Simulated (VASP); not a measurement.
**Results of a VASP single-point calculation on RbMgF₃ (strained cubic perovskite)**

POSCAR

```
Rb Mg F
 1.0000000000000000
     4.2217583882999996    0.0000000000000000    0.0000000000000000
     0.0000000000000000    4.2217583882999996    0.0000000000000000
     0.0000000000000000    0.0000000000000000    3.9583621009000001
 Rb  Mg  F
   1   1   3
Cartesian
  0.0000000000000000  0.0000000000000000  0.0000000000000000
  2.1108791941499998  2.1108791941499998  1.9791810504499996
  2.1108791941499998  2.1108791941499998  0.0000000000000000
  2.1108791941499998  0.0000000000000000  1.9791810504499996
  0.0000000000000000  2.1108791941499998  1.9791810504499996
```

| Property | Result |
| --- | --- |
| gap between bands v and c | 6.86 eV |
| least direct gap | 7.04 eV |

Band v is the last that the valence electrons fill when counted band by band, and c is the next. Levels in eV from the top of v:

```
point    v−1      v      c    c+1
    Γ  -0.21  -0.18   6.86   9.57
    X  -0.51  -0.47   9.68   9.82
    M  -0.77  -0.06  10.11  11.15
    R   0.00   0.00   9.86   9.86
```

Q: Which of these levels of theory gave these results?
A. LDA
B. HSE06
C. PBE with spin–orbit coupling
D. PBE0
E. PBE
F. r²SCAN
G. PBEsol

A: E.

The INCAR was:

```
NBANDS = 24
ISIF = 2
GGA = PE
NSW = 0
LCHARG = .FALSE.
LREAL = .FALSE.
EDIFF = 1E-7
LASPH = .TRUE.
ENCUT = 520
LWAVE = .FALSE.
NELM = 120
SIGMA = 0.02
PREC = Accurate
IBRION = -1
ISMEAR = -1
```

The PBE single point behind this (5 atoms in its input) needed 60 s of wall time on one MPI rank of Intel Xeon Platinum 8488C. The command was `mpirun -np 1 vasp_std`. The host was shared, so the time is rough.
